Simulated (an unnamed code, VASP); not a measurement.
# MgBrF: VASP beside the unnamed code

One calculation is typed for both programs; each brings its own data sets. How far apart do they land? The cell is taken from a series of runs on this material, whose earlier steps may have relaxed, scaled, displaced or heated it; both programs get it as it stands.

Main program and level: unnamed code; plane waves, with VASP 6.6.1 beside it; HSE06.

### Step 1. Set-up

The cell holds 3 atoms: 1 Mg, 1 F and 1 Br. Cell: a = 3.414 Å, b = 3.414 Å, c = 28.000 Å, α = 90.0°, β = 90.0°, γ = 120.0°. Vacuum lies along c.

As a file:

```
Mg F Br
1.0
     3.41379    0.00000    0.00000
    -1.70689    2.95643    0.00000
     0.00000    0.00000   28.00000
Mg F Br
1 1 1
Direct
  0.00000 0.00000 0.51464
  0.33333 0.66667 0.54330
  0.66667 0.33333 0.45670
```

### Step 2. VASP: single point, HSE06

A single point takes one fixed geometry, so differences don't come from the geometry; what else differs is listed under the comparison.

Lines of VASP's logs that name or quote its potential files are left out.

The run reads the wave functions of an earlier VASP run, which isn't shown here.

INCAR reads:

```
SYSTEM = MgBrF
PREC = Accurate
ENCUT = 520
EDIFF = 1E-06
NELM = 100
ISMEAR = 0
SIGMA = 0.01
LREAL = .FALSE.
ALGO = Normal
LHFCALC = .TRUE.
AEXX = 0.25
GGA = PE
HFSCREEN = 0.208
LASPH = .TRUE.
NBANDS = 14
PRECFOCK = Fast
LORBIT = 11
LWAVE = .FALSE.
LCHARG = .FALSE.
KPAR = 4
NCORE = 2
ISIF = 2
LDIPOL = .TRUE.
IDIPOL = 3
DIPOL = 0.5 0.5 0.505
LVHAR = .TRUE.
```

POSCAR reads:

```
MgBrF
1.0
    3.4137877791      0.0000000000      0.0000000000
   -1.7068938896      2.9564269398      0.0000000000
    0.0000000000      0.0000000000     28.0000000000
Mg F Br
1 1 1
Direct
    0.0000000000      0.0000000000      0.5146408325
    0.3333333333      0.6666666667      0.5432973803
    0.6666666667      0.3333333333      0.4567026197
```

KPOINTS reads:

```
Automatic mesh
0
Gamma
6 6 1
0 0 0
```

Potentials, in the order of the species: Mg, F and Br (PBE family, release 64).

Started as:

```
mpirun -np 8 vasp_std
```

Numbers of over 12 decimals in the logs are rounded to 6 here.

The log of the run:

```text
[banner, memory and clock lines left out]
running    8 mpi-ranks, on    1 nodes
 distrk:  each k-point on    2 cores,    4 groups
 distr:  one band on    2 cores,    1 groups

 POSCAR found type information on POSCAR MgF Br
 POSCAR found :  3 types and       3 ions
 LDA part: xc-table for (Slater+PW92), standard interpolation
 found WAVECAR, reading the header
 POSCAR, INCAR and KPOINTS ok, starting setup
 FFT: planning ... GRIDC
 FFT: planning ... GRID_SOFT
 FFT: planning ... GRID
 reading WAVECAR
 the WAVECAR file was read successfully
 initial charge from wavefunction
 entering main loop
       N       E                     dE             d eps       ncg     rms          rms(c)
DAV:   1    -0.142893145317E+02   -0.14289E+02   -0.28628E-01   226   0.495E+00    0.562E-01
DAV:   2    -0.142901444888E+02   -0.82996E-03   -0.23864E-02   232   0.112E+00    0.413E-01
DAV:   3    -0.142887521797E+02    0.13923E-02   -0.47772E-03   268   0.556E-01    0.264E-01
DAV:   4    -0.142885479953E+02    0.20418E-03   -0.26619E-04   256   0.124E-01    0.155E-01
DAV:   5    -0.142884079790E+02    0.14002E-03   -0.78102E-05   262   0.844E-02    0.850E-02
DAV:   6    -0.142883599919E+02    0.47987E-04   -0.22911E-05   244   0.450E-02    0.489E-02
DAV:   7    -0.142883400572E+02    0.19935E-04   -0.48289E-06   256   0.213E-02    0.293E-02
DAV:   8    -0.142883326101E+02    0.74471E-05   -0.30171E-06   244   0.144E-02    0.178E-02
DAV:   9    -0.142883307974E+02    0.18127E-05   -0.98126E-07   196   0.864E-03    0.108E-02
DAV:  10    -0.142883315519E+02   -0.75450E-06   -0.69650E-07   196   0.668E-03
   1 F= -.14288332E+02 E0= -.14288332E+02  d E =-.469928E-56
```

From OUTCAR (step 2):

```text
ion  position               nearest neighbor table
   1  0.000  0.000  0.515-   2 2.13   2 2.13   2 2.13   3 2.55   3 2.55   3 2.55
   2  0.333  0.667  0.543-   1 2.13   1 2.13   1 2.13
   3  0.667  0.333  0.457-   1 2.55   1 2.55   1 2.55

  LATTYP: Found a hexagonal cell.
 ALAT       =     3.4137877791
 C/A-ratio  =     8.2020329944

 Subroutine GETGRP returns: Found  6 space group operations
 (whereof  6 operations were pure point group operations)

The static configuration has the point symmetry C_3v.

 Found      7 irreducible k-points:

   k-points           NKPTS =      7   k-points in BZ     NKDIM =     36   number of bands    NBANDS=     14

   dimension x,y,z NGX =    28 NGY =   28 NGZ =  210
   dimension x,y,z NGXF=    56 NGYF=   56 NGZF=  420

   ENCUT  =  520.0 eV  38.22 Ry    6.18 a.u.   6.35  6.35 52.06*2*pi/ulx,y,z

   NELECT =      16.0000    total number of electrons

 k-points in reciprocal lattice and weights: Automatic mesh
   0.00000000  0.00000000  0.00000000       0.028
   0.16666667 -0.00000000  0.00000000       0.167
   0.33333333 -0.00000000  0.00000000       0.167
   0.50000000 -0.00000000  0.00000000       0.083
   0.16666667  0.16666667  0.00000000       0.167
   0.33333333  0.16666667  0.00000000       0.333
   0.33333333  0.33333333  0.00000000       0.056

  exchange ACFDT corr.  =         0.00000000  see jH, gK, PRB 81, 115126

 dipolmoment           0.000000      0.000000     -0.106849 electrons x Angstroem

 average (electrostatic) potential at core
       1 -41.0310       2 -76.8123       3 -64.9382

 E-fermi :  -4.7083

 k-point     1 :       0.0000    0.0000    0.0000
  band No.  band energies     occupation
    ...
      4     -10.8442      2.00000
      5     -10.8441      2.00000
      6      -7.9567      2.00000
      7      -4.8186      2.00000
      8      -4.8186      2.00000
      9      -1.0860      0.00000
     10       0.4070      0.00000
     11       0.9567      0.00000
     12       1.6711      0.00000
     13       1.9591      0.00000
    ...

 k-point     2 :       0.1667   -0.0000    0.0000
  band No.  band energies     occupation
    ...
      4     -10.9917      2.00000
      5     -10.8977      2.00000
      6      -7.6959      2.00000
      7      -6.2746      2.00000
      8      -5.1307      2.00000
      9      -0.4780      0.00000
     10       0.8984      0.00000
     11       1.4519      0.00000
     12       2.1449      0.00000
     13       2.4216      0.00000
    ...

 k-point     3 :       0.3333   -0.0000    0.0000
  band No.  band energies     occupation
    ...
      4     -11.0025      2.00000
      5     -10.9322      2.00000
      6      -8.3426      2.00000
      7      -7.2117      2.00000
      8      -5.6723      2.00000
      9       0.9920      0.00000
     10       2.3272      0.00000
     11       2.8421      0.00000
     12       3.0193      0.00000
     13       3.5027      0.00000
    ...

  Total        1.0921187      1.0921187      0.5551026     -0.0000000      0.0000000      0.0000000
  in kB        6.1918255      6.1918255      3.1471841     -0.0000000      0.0000000      0.0000000
  external PRESSURE =       5.1769450 kB  Pullay stress =       0.0000000 kB

  energy-cutoff  :      520.00
  volume of cell :      282.59
      direct lattice vectors                 reciprocal lattice vectors
     3.413787779  0.000000000  0.000000000     0.292929750  0.169123070  0.000000000
    -1.706893890  2.956426940  0.000000000     0.000000000  0.338246140  0.000000000
     0.000000000  0.000000000 28.000000000     0.000000000  0.000000000  0.035714286

 POSITION                                       TOTAL-FORCE (eV/Angst)
 -----------------------------------------------------------------------------------
      0.00000      0.00000     14.40994        -0.000000     -0.000000     -0.040363
     -0.00000      1.97095     15.21233         0.000000      0.000000      0.256196
      1.70689      0.98548     12.78767         0.000000      0.000000     -0.215833
 -----------------------------------------------------------------------------------
    total drift:                                0.000000     -0.000001      0.000906

  FREE ENERGIE OF THE ION-ELECTRON SYSTEM (eV)
  ---------------------------------------------------
  free  energy   TOTEN  =       -14.2883315519 eV

  energy  without entropy=      -14.2883315519  energy(sigma->0) =      -14.28833155

 vacuum level on the upper side and lower side of the slab         0.490         2.406

 total charge
# of ion       s       p       d       tot
------------------------------------------
    1        0.123   0.129   0.050   0.302
    2        1.741   4.407   0.000   6.147
    3        1.609   3.382   0.019   5.010
--------------------------------------------------
tot          3.473   7.918   0.069  11.460

[... 3 further parts left out ...]
```

The k-mesh is coarse for exact exchange; levels may shift by about 0.1 eV on a finer one.

### Step 3. The unnamed code: single point, HSE06

The unnamed code runs on its default PAW (the set named soft_2) files.

The same cell, functional and mesh now go to the unnamed code, which takes its cutoff from its data sets.

input.yaml reads:

```yaml
crystal:
  lattice:
    - [3.4137877791, 0.0, 0.0]
    - [-1.7068938896, 2.9564269398, 0.0]
    - [0.0, 0.0, 28.0]
  atoms:
    - { symbol: Mg, position: [0.0, 0.0, 0.5146408325] }
    - { symbol: F, position: [0.3333333333, 0.6666666667, 0.5432973803] }
    - { symbol: Br, position: [0.6666666667, 0.3333333333, 0.4567026197] }
  periodic: [true, true, false]
kpoints:
  mp_grid: { grid: [6, 6, 1] }
  band_path:
    path: [[0.0, 0.0, 0.0], [0.5, 0.0, 0.0], [0.3333333333, 0.3333333333, 0.0]]
    npoints: 1
hamiltonian:
  xc: hse06
scf:
  occupations: { method: fixed }
  n_extra_bands: 5
  convergence: { dr2_threshold: 1.0e-10 }
output:
  eigenvalues: true
```

Started as:

```
dft run input.yaml --threads 4 --pin off --max-ram 13824MiB --backend cpu --events-out ev --progress --plain --runs-dir out
```

The log of the run:

```text
scf.n_extra_bands = 5 over 12 filled bands (N_el = 24.0): the run solves 17 bands
Engine: dft, aarch64-unknown-linux-gnu
Pseudopotentials: kind: paw
Pseudopotential: Mg, paw, valence charge 10, recommended cutoff 420 eV (normal), Mg.paw
Pseudopotential: F, paw, valence charge 7, recommended cutoff 420 eV (normal), F.paw
Pseudopotential: Br, paw, valence charge 7, recommended cutoff 420 eV (normal), Br.paw
Functional definition: HSE06
  parameter a = 0.25
  parameter omega = 0.11/bohr
  exchange = pbe_x - a*pbe_x_sr(omega) + a*exact_x_sr(omega)
  correlation = pbe_c
davidson cushion auto → on  (no smearing: the cushion is to keep the highest requested band from converging to the state above it; pin scf.eigensolver.cushion to override)
Crystal: 3 atoms, lattice volume = 282.593 Å³
Basis set: ecut = 420 eV, 5517 PW (Γ)
Bands: 17, of which v1, the nominal top of the filled ones, is band 12 counted from 1 (11 counted from 0)
Symmetry: 6 space group operations
Space group: P3m1 (ITA 156), of the structure as read, at distance tolerance 6.6e-5 Å
k-points: 7 of 36 (time reversal used)
Non-local potential: Mg, projectors of the file, l = 0: 3, l = 1: 2, l = 2: 1
Non-local potential: F, projectors of the file, l = 0: 2, l = 1: 2, l = 2: 1
Non-local potential: Br, projectors of the file, l = 0: 2, l = 1: 2, l = 2: 2
PAW form: soft (Blöchl's): semilocal exchange-correlation on the pseudo side does not see the compensation charge
PAW frozen core: Mg, regenerated for the run's functional, and the local potential with it (the file was generated under x = pbe(κ = 0.804, μ = 0.219515), c = pbe(β = 0.066725))
PAW frozen core: F, regenerated for the run's functional, and the local potential with it (the file was generated under x = pbe(κ = 0.804, μ = 0.219515), c = pbe(β = 0.066725))
PAW frozen core: Br, regenerated for the run's functional, and the local potential with it (the file was generated under x = pbe(κ = 0.804, μ = 0.219515), c = pbe(β = 0.066725))
PAW one-centre angular grid: Mg, 110 points (default); XC on 96 Gauss nodes
PAW one-centre angular grid: F, 110 points (default); XC on 64 Gauss nodes
PAW one-centre angular grid: Br, 110 points (default); XC on 64 Gauss nodes
Initial density: superposition of atomic densities (neutral atoms: chi_scale 0, normalization atom), corrected by the library's trained network
Initial wavefunctions: pseudopotential atomic-orbital guess
Functional: x = pbe(κ = 0.804, μ = 0.219515), c = pbe(β = 0.066725), warm-up for x = pbe(κ = 0.804, μ = 0.219515) + 0.25 (exact − pbe) at short range (hse, ω = 0.207870 Å⁻¹), c = pbe(β = 0.066725); HSE06 as pw.x's `hse` composes it (authors' and Libxc's form: `xc: wpbeh`)
SCF iter   1: F=—  HF=-5519.347136 eV  |F-HF|=—  |Δ(HF+E_count)|=         —  Δρ=1.19e-3  dr2=1.79e-2  ethr=1.77e-3  ⟨swp⟩=14.6  Hψ=788  notcnv=0
preconditioner: auto → none  [insulator: Δε(μ)=2.379 eV  Ē_g=11.865 eV  n_scr=16 (ndim 8)  ℏωp=8.3 eV  f_vac=0.790]
SCF iter   2: F=—  HF=-5519.346659 eV  |F-HF|=—  |Δ(HF+E_count)|=   4.77e-4  Δρ=9.85e-4  dr2=1.59e-2  ethr=7.45e-5  ⟨swp⟩=5.4  Hψ=389  notcnv=0  defer=3
iter 3 solved again at ethr=1.15e-6 eV; its pass at ethr=6.62e-5 eV (dr2=2.75e-4 eV) is discarded
SCF iter   3: F=-5519.343448 eV  HF=-5519.343265 eV  |F-HF|=1.83e-4  |Δ(HF+E_count)|=   3.39e-3  Δρ=2.73e-4  dr2=2.86e-4  ethr=1.15e-6  ⟨swp⟩=4.6  Hψ=664  notcnv=0  defer=1
SCF 1 stopped early in 3 iterations: F = -5519.343448 eV  dr2 = 2.86e-4
  greatest PAW one-centre occupation: 1.000 electrons in one spin orbital (limit 2), on the Mg atom at site 0 (counted from 0), in its partial waves of l = 0
Initial density: handed on by an earlier stage of this run
Initial wavefunctions: those handed on with the density
Functional: x = pbe(κ = 0.804, μ = 0.219515) + 0.25 (exact − pbe) at short range (hse, ω = 0.207870 Å⁻¹), c = pbe(β = 0.066725); HSE06 as pw.x's `hse` composes it (authors' and Libxc's form: `xc: wpbeh`)
Exchange kernel: α = 0.2500, screened, ω = 0.2079 Å⁻¹, Wigner–Seitz truncation, v(0) = 1045.7583 eV·Å³, q-mesh 6×6×1, nearest image of the exchange supercell L = 20.48 Å, pair-density grid 20×20×135, without the augmentation charges, whose exchange is taken in its separable form by FFT convolution over the k-point mesh (sized by the pseudopotential files, 20×20×192 at the most), smooth part of the exact exchange by density-matrix convolution
Frozen-core exchange: fock
SCF iter   1: F=—  HF=-5521.498854 eV  |F-HF|=—  |Δ(HF+E_count)|=         —  Δρ=2.79e-3  dr2=2.15e-2  ethr=1.19e-5  ⟨swp⟩=10.9  Hψ=645  notcnv=0
preconditioner: auto → none  [insulator: Δε(μ)=3.792 eV  Ē_g=13.775 eV  n_scr=16 (ndim 8)  ℏωp=8.3 eV  f_vac=0.791]
SCF iter   2: F=—  HF=-5521.492317 eV  |F-HF|=—  |Δ(HF+E_count)|=   6.54e-3  Δρ=1.76e-3  dr2=3.20e-3  ethr=1.19e-5  ⟨swp⟩=4.3  Hψ=437  notcnv=0
SCF iter   3: F=—  HF=-5521.496007 eV  |F-HF|=—  |Δ(HF+E_count)|=   3.69e-3  Δρ=6.84e-4  dr2=9.84e-4  ethr=1.17e-5  ⟨swp⟩=4.3  Hψ=362  notcnv=0
SCF iter   4: F=—  HF=-5521.495698 eV  |F-HF|=—  |Δ(HF+E_count)|=   3.09e-4  Δρ=2.09e-4  dr2=1.21e-4  ethr=3.97e-6  ⟨swp⟩=5.1  Hψ=335  notcnv=0  defer=1
SCF iter   5: F=—  HF=-5521.495685 eV  |F-HF|=—  |Δ(HF+E_count)|=   1.31e-5  Δρ=2.07e-5  dr2=1.39e-5  ethr=3.70e-7  ⟨swp⟩=5.4  Hψ=380  notcnv=0  defer=17
SCF iter   6: F=—  HF=-5521.495808 eV  |F-HF|=—  |Δ(HF+E_count)|=   1.24e-4  Δρ=1.41e-4  dr2=3.61e-5  ethr=4.27e-9  ⟨swp⟩=6.7  Hψ=571  notcnv=0  defer=13
SCF iter   7: F=-5521.495796 eV  HF=-5521.495797 eV  |F-HF|=6.16e-7  |Δ(HF+E_count)|=   1.17e-5  Δρ=7.87e-6  dr2=9.75e-7  ethr=4.27e-9  ⟨swp⟩=6.9  Hψ=500  notcnv=0  defer=4
SCF 2 stopped early in 7 iterations: F = -5521.495796 eV  dr2 = 9.75e-7
hybrid outer 1: dexx = +5.267e-3 eV, tail = 4.10e-5 eV
Exchange kernel: α = 0.2500, screened, ω = 0.2079 Å⁻¹, Wigner–Seitz truncation, v(0) = 1045.7583 eV·Å³, q-mesh 6×6×1, nearest image of the exchange supercell L = 20.48 Å, pair-density grid 20×20×135, without the augmentation charges, whose exchange is taken in its separable form by FFT convolution over the k-point mesh (sized by the pseudopotential files, 20×20×192 at the most), smooth part of the exact exchange by density-matrix convolution
Frozen-core exchange: fock
SCF iter   1: F=—  HF=-5521.496070 eV  |F-HF|=—  |Δ(HF+E_count)|=         —  Δρ=2.45e-5  dr2=1.50e-6  ethr=8.55e-7  ⟨swp⟩=3.1  Hψ=275  notcnv=0
preconditioner: auto → none  [insulator: Δε(μ)=3.765 eV  Ē_g=13.672 eV  n_scr=16 (ndim 8)  ℏωp=8.3 eV  f_vac=0.793]
SCF iter   2: F=—  HF=-5521.496071 eV  |F-HF|=—  |Δ(HF+E_count)|=   6.48e-8  Δρ=1.15e-5  dr2=3.25e-7  ethr=4.95e-9  ⟨swp⟩=5.6  Hψ=466  notcnv=0  defer=2
SCF iter   3: F=—  HF=-5521.496071 eV  |F-HF|=—  |Δ(HF+E_count)|=   1.66e-7  Δρ=7.43e-6  dr2=9.42e-8  ethr=1.23e-9  ⟨swp⟩=3.7  Hψ=314  notcnv=0  defer=27
iter 4 solved again at ethr=3.32e-11 eV; its pass at ethr=3.70e-10 eV (dr2=7.97e-9 eV) is discarded
SCF iter   4: F=—  HF=-5521.496071 eV  |F-HF|=—  |Δ(HF+E_count)|=   3.11e-9  Δρ=3.06e-6  dr2=9.10e-9  ethr=3.32e-11  ⟨swp⟩=3.9  Hψ=703  notcnv=0  defer=2
SCF iter   5: F=—  HF=-5521.496071 eV  |F-HF|=—  |Δ(HF+E_count)|=   2.70e-8  Δρ=1.76e-6  dr2=7.09e-9  ethr=3.32e-11  ⟨swp⟩=5.7  Hψ=455  notcnv=0  defer=24
SCF iter   6: F=—  HF=-5521.496071 eV  |F-HF|=—  |Δ(HF+E_count)|=   2.09e-9  Δρ=2.38e-7  dr2=1.41e-10  ethr=2.86e-11  ⟨swp⟩=5.0  Hψ=373  notcnv=0  defer=2
SCF iter   7: F=-5521.496071 eV  HF=-5521.496071 eV  |F-HF|=3.64e-12  |Δ(HF+E_count)|=  2.18e-11  Δρ=1.94e-8  dr2=1.38e-11  ethr=1.15e-12 (applied; sched 1.00e-12)  ⟨swp⟩=6.4  Hψ=402  notcnv=0
SCF 3 converged in 7 iterations: F = -5521.496071 eV  dr2 = 1.38e-11
hybrid outer 2: dexx = +3.085e-7 eV, tail = 2.02e-8 eV, Δε = 3.31e-3 eV (about 1.11e-4 eV left of the loop's levels)
NSCF: frozen V_eff on 3 k-points
hybrid SCF converged: 2 outer / 14 inner (+3 warm-up), last move |dexx| = 3.09e-7 eV, tail = 2.02e-8 eV
Stability not checked: this state was not tested for a lower state beside it, because the functional holds exact exchange (a hybrid, or Hartree-Fock), whose exchange loop this test does not read (fock_operator; see scf.lower_state_search)
Free energy (F): -5521.496071 eV
Frozen-core exchange: fock
Harris-Foulkes:  -5521.496071 eV  (|F-HF|=3.64e-12)
Internal energy: -5521.496071 eV  (E = F + TS)
E sigma→0 (E₀):  -5521.496071 eV
Fermi energy:    -6.215948 eV
--- Per-component energies (eV) ---
  E_band       = -714.090365
  E_kinetic    = 421.498431
  E_local      = -32308.550012  (includes V_loc(G=0)·N_el)
  E_nonlocal   = 237.029722
  E_hartree    = 15675.241205
  E_xc         = -297.531152
  E_vxc        = -196.714581  (∫ρ·V_xc dr)
  E_exx        = -91.681362  (= α·E_x^exact, valence–valence)
  E_paw        = -2728.023272  (= ΣΔE_a)
  E_vpaw       = -34.476114  (= ΣTr[D̂ρ^β])
  E_aug_tail   = 0.002072  (compensation charges beyond the density's cutoff)
  E_ewald      = 13570.946594
  E_core_change = -0.428297  (= ΣΔE_core)
  E_smearing   = -0.000000  (= −TS)
  E_closure    = -0.000000  (closes the sum)
  Σ components = -5521.496071   (vs F -5521.496071, Δ=-1.82e-12)
--- Band table (eV; the first three rows and the last of 7) ---
  k-point 0: bands = [... 8 lower, -12.2444, -9.3534, -6.2159, -6.2159, -2.4500, -0.7624, 0.0129, 0.6591, ... 1 higher]
  k-point 1: bands = [... 8 lower, -12.2970, -9.0935, -7.6723, -6.5286, -1.8432, -0.2643, 0.5049, 1.1056, ... 1 higher]
  k-point 2: bands = [... 8 lower, -12.3344, -9.7428, -8.6099, -7.0710, -0.3730, 1.1546, 1.6266, 1.8829, ... 1 higher]
  k-point 6: bands = [... 8 lower, -12.2731, -9.8686, -9.3289, -8.2248, 1.7799, 2.5385, 2.7832, 3.0980, ... 1 higher]
  the weakly bound empty levels are not read free of the cell's end (exact_exchange)
```

Elapsed: 50 s, on 4 threads of Arm Neoverse V1, shared host; peak memory 3.1 GiB.

In the SCF lines HF is the Harris–Foulkes energy and dr2 the Hartree energy of the density residual, in eV; the loop may stop once dr2 is under the threshold and the program's other checks hold. Hψ counts applications of the Hamiltonian.

### Step 4. Differences

Known differences besides the potentials themselves: exact exchange at q = 0 is treated differently, which shows on coarse meshes; VASP keeps PBE cores, the unnamed code makes them for the functional; fixed occupations in the unnamed code, narrow Gaussian smearing in VASP; the unnamed code cuts the interaction across the vacuum, VASP repeats the sheet with a dipole correction (LDIPOL); the data sets hold 24 valence electrons in the unnamed code (on its default PAW (the set named soft_2) files) and 16 in VASP; the cutoff is 420 eV in the unnamed code and 520 eV in VASP; VASP takes a coarser grid for exact exchange (PRECFOCK = Fast). Total energies have different zeros and are not compared.

Compared:

```tsv
quantity	unnamed code	VASP	difference
gap on the k mesh (eV)	3.766	3.733	+0.033
```

A gap on the mesh is an upper bound, since the band edges may lie between its points. Where the cell holds vacuum, a pressure given here is an average over it and none of the material.

### Step 5. Outcome

| Property | Result |
| --- | --- |
| difference in gap on the k mesh (single point, HSE06) | 0.033 eV |

**Reading.** The difference in gap on the k mesh is 0.033 eV (single point, HSE06), within the 0.08 eV picked in this series as the mark of a large difference. The data sets hold unlike numbers of valence electrons (24 in the unnamed code and 16 in VASP), so part of the differences may come from the potentials. How closely two codes agree says nothing of how well the functional describes the real material.

[Lines on the potential files, build, host, timing and source positions are cut from VASP's logs without a mark.]

[Logs are printed without paths, hosts, clocks, repeated set-up lines and the standing remarks that a program may print on its own settings, such as how far it seeks lower states.]

[Hosts, paths, dates, database ids (printed as entryN), source tags and the programs' standing remarks are cut or masked in the printed files.]

[VASP runs that did not converge can be left out without a line of their own.]
